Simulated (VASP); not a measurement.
OSZICAR of a VASP run on TiS2 (1T layered):

**OSZICAR**
```
...
DAV:  22    -0.342635525481E+02   -0.11192E-04   -0.76923E-06  1336   0.284E-02    0.694E-03
DAV:  23    -0.342635475654E+02    0.49827E-05   -0.27600E-06  1688   0.181E-02    0.463E-03
DAV:  24    -0.342635460826E+02    0.14828E-05   -0.50194E-07  1256   0.756E-03    0.301E-03
DAV:  25    -0.342635455312E+02    0.55138E-06   -0.10282E-07   688   0.370E-03    0.984E-04
DAV:  26    -0.342635454834E+02    0.47779E-07   -0.51104E-08   632   0.282E-03
   1 F= -.34263545E+02 E0= -.34263545E+02  d E =-.342635E+02
       N       E                     dE             d eps       ncg     rms          rms(c)
DAV:   1    -0.342592429347E+02    0.43026E-02   -0.93759E-01  1120   0.506E+00    0.778E-01
DAV:   2    -0.342727466285E+02   -0.13504E-01   -0.46971E-02  1128   0.174E+00    0.402E-01
DAV:   3    -0.342735065590E+02   -0.75993E-03   -0.17406E-03  1512   0.353E-01    0.202E-01
DAV:   4    -0.342735629234E+02   -0.56364E-04   -0.10165E-03  1264   0.193E-01    0.127E-01
DAV:   5    -0.342735842005E+02   -0.21277E-04   -0.54286E-04  1336   0.142E-01    0.514E-02
DAV:   6    -0.342735847150E+02   -0.51454E-06   -0.38578E-05  1232   0.563E-02    0.380E-02
DAV:   7    -0.342736094100E+02   -0.24695E-04   -0.12615E-04  1712   0.100E-01    0.125E-02
DAV:   8    -0.342736202477E+02   -0.10838E-04   -0.14900E-04  1424   0.119E-01    0.153E-02
DAV:   9    -0.342736031491E+02    0.17099E-04   -0.63110E-05  1480   0.783E-02    0.126E-02
DAV:  10    -0.342736037898E+02   -0.64064E-06   -0.30445E-06  1232   0.151E-02    0.135E-02
DAV:  11    -0.342736040637E+02   -0.27397E-06   -0.41479E-07  1160   0.882E-03    0.102E-02
DAV:  12    -0.342736062843E+02   -0.22206E-05   -0.35827E-07  1168   0.706E-03    0.964E-03
DAV:  13    -0.342736045636E+02    0.17207E-05   -0.80126E-07  1136   0.983E-03    0.122E-02
DAV:  14    -0.342736044877E+02    0.75905E-07   -0.22347E-07  1152   0.606E-03
   2 F= -.34273604E+02 E0= -.34273599E+02  d E =-.100590E-01
       N       E                     dE             d eps       ncg     rms          rms(c)
DAV:   1    -0.342713620689E+02    0.22425E-02   -0.20694E-01  1120   0.237E+00    0.374E-01
DAV:   2    -0.342746629383E+02   -0.33009E-02   -0.10375E-02  1128   0.809E-01    0.197E-01
DAV:   3    -0.342748222309E+02   -0.15929E-03   -0.40565E-04  1616   0.165E-01    0.100E-01
DAV:   4    -0.342748392557E+02   -0.17025E-04   -0.22114E-04  1392   0.910E-02    0.727E-02
DAV:   5    -0.342748465510E+02   -0.72953E-05   -0.18717E-04  1352   0.844E-02    0.312E-02
DAV:   6    -0.342748476612E+02   -0.11102E-05   -0.13324E-05  1264   0.332E-02    0.215E-02
DAV:   7    -0.342748520192E+02   -0.43581E-05   -0.74740E-06  1840   0.258E-02    0.128E-02
DAV:   8    -0.342748628924E+02   -0.10873E-04   -0.26913E-05  1192   0.505E-02    0.108E-02
DAV:   9    -0.342748555305E+02    0.73618E-05   -0.20285E-05  1184   0.460E-02    0.813E-03
DAV:  10    -0.342748559104E+02   -0.37984E-06   -0.14387E-06  1440   0.924E-03    0.837E-03
DAV:  11    -0.342748557396E+02    0.17079E-06   -0.42037E-08   616   0.247E-03    0.853E-03
DAV:  12    -0.342748569032E+02   -0.11636E-05   -0.37357E-07  1112   0.528E-03    0.328E-03
DAV:  13    -0.342748585493E+02   -0.16461E-05   -0.17177E-07   792   0.542E-03    0.280E-03
DAV:  14    -0.342748583888E+02    0.16053E-06   -0.20967E-08   576   0.169E-03    0.265E-03
DAV:  15    -0.342748582567E+02    0.13204E-06   -0.15231E-08   608   0.118E-03    0.241E-03
DAV:  16    -0.342748580008E+02    0.25594E-06   -0.18526E-08   584   0.107E-03    0.157E-03
DAV:  17    -0.342748576114E+02    0.38939E-06   -0.37749E-08   608   0.146E-03    0.565E-04
DAV:  18    -0.342748574247E+02    0.18674E-06   -0.95590E-09   584   0.909E-04    0.429E-04
DAV:  19    -0.342748573841E+02    0.40537E-07   -0.27330E-09   608   0.471E-04
   3 F= -.34274857E+02 E0= -.34274843E+02  d E =-.113119E-01
       N       E                     dE             d eps       ncg     rms          rms(c)
DAV:   1    -0.342836506389E+02   -0.87932E-02   -0.45065E-01  1120   0.769E+00    0.648E-01
DAV:   2    -0.342800965736E+02    0.35541E-02   -0.63342E-02  1200   0.202E+00    0.416E-01
DAV:   3    -0.342780927533E+02    0.20038E-02   -0.18029E-02  1424   0.108E+00    0.204E-01
DAV:   4    -0.342777643447E+02    0.32841E-03   -0.77868E-03  1640   0.690E-01    0.113E-01
DAV:   5    -0.342777110759E+02    0.53269E-04   -0.54964E-03  1328   0.645E-01    0.610E-02
DAV:   6    -0.342773867241E+02    0.32435E-03   -0.19174E-03  1384   0.464E-01    0.208E-02
DAV:   7    -0.342773929728E+02   -0.62487E-05   -0.26653E-04  1536   0.192E-01    0.112E-02
DAV:   8    -0.342773876280E+02    0.53448E-05   -0.10795E-04  1656   0.113E-01    0.664E-03
DAV:   9    -0.342773851626E+02    0.24654E-05   -0.14470E-05  1208   0.416E-02    0.580E-03
DAV:  10    -0.342773827876E+02    0.23749E-05   -0.85780E-06  1472   0.333E-02    0.267E-03
DAV:  11    -0.342773816376E+02    0.11500E-05   -0.14531E-06  1400   0.120E-02    0.183E-03
DAV:  12    -0.342773815202E+02    0.11735E-06   -0.24298E-07  1048   0.414E-03    0.145E-03
DAV:  13    -0.342773814121E+02    0.10813E-06   -0.16550E-08   608   0.128E-03    0.164E-03
DAV:  14    -0.342773813865E+02    0.25623E-07   -0.11108E-07   680   0.456E-03
   4 F= -.34277381E+02 E0= -.34277379E+02  d E =-.252400E-02
       N       E                     dE             d eps       ncg     rms          rms(c)
DAV:   1    -0.342863961466E+02   -0.90147E-02   -0.57792E-01  1120   0.871E+00    0.732E-01
DAV:   2    -0.342817585257E+02    0.46376E-02   -0.79991E-02  1200   0.227E+00    0.468E-01
DAV:   3    -0.342793188782E+02    0.24396E-02   -0.22918E-02  1424   0.120E+00    0.232E-01
DAV:   4    -0.342789074360E+02    0.41144E-03   -0.99162E-03  1648   0.775E-01    0.126E-01
DAV:   5    -0.342788421259E+02    0.65310E-04   -0.69668E-03  1328   0.726E-01    0.693E-02
DAV:   6    -0.342784283480E+02    0.41378E-03   -0.23849E-03  1392   0.517E-01    0.239E-02
DAV:   7    -0.342784410874E+02   -0.12739E-04   -0.34407E-04  1560   0.218E-01    0.134E-02
DAV:   8    -0.342784310314E+02    0.10056E-04   -0.14220E-04  1624   0.129E-01    0.698E-03
DAV:   9    -0.342784291083E+02    0.19231E-05   -0.20135E-05  1248   0.483E-02    0.647E-03
DAV:  10    -0.342784257987E+02    0.33096E-05   -0.10505E-05  1448   0.371E-02    0.298E-03
DAV:  11    -0.342784245075E+02    0.12913E-05   -0.20476E-06  1416   0.142E-02    0.202E-03
DAV:  12    -0.342784243771E+02    0.13035E-06   -0.38143E-07  1176   0.532E-03    0.157E-03
DAV:  13    -0.342784242735E+02    0.10364E-06   -0.22111E-08   608   0.136E-03    0.172E-03
DAV:  14    -0.342784242758E+02   -0.23251E-08   -0.12160E-07   680   0.471E-03
   5 F= -.34278424E+02 E0= -.34278424E+02  d E =-.356689E-02
       N       E                     dE             d eps       ncg     rms          rms(c)
DAV:   1    -0.342784524568E+02   -0.28183E-04   -0.18152E-03  1120   0.488E-01    0.418E-02
DAV:   2    -0.342784399738E+02    0.12483E-04   -0.25732E-04  1216   0.128E-01    0.263E-02
DAV:   3    -0.342784294256E+02    0.10548E-04   -0.72983E-05  1488   0.664E-02    0.129E-02
DAV:   4    -0.342784293366E+02    0.88955E-07   -0.31000E-05  1648   0.431E-02    0.705E-03
DAV:   5    -0.342784287198E+02    0.61683E-06   -0.22619E-05  1344   0.412E-02    0.396E-03
DAV:   6    -0.342784278286E+02    0.89118E-06   -0.75995E-06  1400   0.291E-02    0.131E-03
DAV:   7    -0.342784276308E+02    0.19777E-06   -0.10579E-06  1576   0.121E-02    0.787E-04
DAV:   8    -0.342784280447E+02   -0.41386E-06   -0.37121E-07  1224   0.682E-03    0.284E-04
DAV:   9    -0.342784278767E+02    0.16799E-06   -0.60054E-08   624   0.276E-03    0.222E-04
DAV:  10    -0.342784279551E+02   -0.78381E-07   -0.12649E-08   600   0.148E-03
   6 F= -.34278428E+02 E0= -.34278428E+02  d E =-.357057E-02
       N       E                     dE             d eps       ncg     rms          rms(c)
DAV:   1    -0.342784387497E+02   -0.10873E-04   -0.87535E-04  1120   0.339E-01    0.288E-02
DAV:   2    -0.342784331425E+02    0.56072E-05   -0.12375E-04  1216   0.893E-02    0.184E-02
DAV:   3    -0.342784274608E+02    0.56817E-05   -0.34541E-05  1456   0.459E-02    0.898E-03
DAV:   4    -0.342784276489E+02   -0.18806E-06   -0.14814E-05  1664   0.299E-02    0.494E-03
DAV:   5    -0.342784272210E+02    0.42791E-06   -0.10807E-05  1328   0.284E-02    0.270E-03
DAV:   6    -0.342784269181E+02    0.30291E-06   -0.37291E-06  1424   0.204E-02    0.884E-04
DAV:   7    -0.342784267549E+02    0.16323E-06   -0.49739E-07  1392   0.838E-03    0.493E-04
DAV:   8    -0.342784270389E+02   -0.28399E-06   -0.14513E-07   744   0.478E-03    0.217E-04
DAV:   9    -0.342784269667E+02    0.72197E-07   -0.31060E-08   600   0.183E-03
   7 F= -.34278427E+02 E0= -.34278427E+02  d E =-.356958E-02
       N       E                     dE             d eps       ncg     rms          rms(c)
DAV:   1    -0.342783690896E+02    0.57949E-04   -0.44228E-03  1120   0.375E-01    0.575E-02
DAV:   2    -0.342784411673E+02   -0.72078E-04   -0.22853E-04  1160   0.123E-01    0.287E-02
DAV:   3    -0.342784430271E+02   -0.18598E-05   -0.10734E-05  1672   0.283E-02    0.141E-02
DAV:   4    -0.342784438457E+02   -0.81869E-06   -0.47064E-06  1464   0.132E-02    0.113E-02
DAV:   5    -0.342784444849E+02   -0.63920E-06   -0.49667E-06  1384   0.138E-02    0.468E-03
DAV:   6    -0.342784446230E+02   -0.13809E-06   -0.35747E-07  1192   0.550E-03    0.311E-03
DAV:   7    -0.342784448685E+02   -0.24544E-06   -0.43143E-08   608   0.258E-03    0.244E-03
DAV:   8    -0.342784458081E+02   -0.93962E-06   -0.44671E-07  1136   0.630E-03    0.192E-03
DAV:   9    -0.342784454998E+02    0.30833E-06   -0.19425E-07   880   0.465E-03    0.168E-03
DAV:  10    -0.342784455300E+02   -0.30250E-07   -0.16488E-08   584   0.142E-03
   8 F= -.34278446E+02 E0= -.34278445E+02  d E =-.185634E-04
```

Question: Which electronic solver shows in the log?

Answer: It is blocked Davidson (ALGO = Normal, or the opening steps of other solvers). The INCAR had ALGO = Normal.

Question: Can the final energy be trusted as converged?

Answer: Self-consistency was reached. It stopped with EDIFF = 1E-7, NELM = 100, NSW = 30 and EDIFFG = -0.01 after 8 ionic steps (MS2 meta-GGA, plane waves, VASP's PBE PAW potentials (set 64)).

The compound is TiS2 in the 1T layered structure. This cell is one point of a volume scan, at 0.97 of the reference volume. Symmetry was kept, so distortions that lower it aren't found.
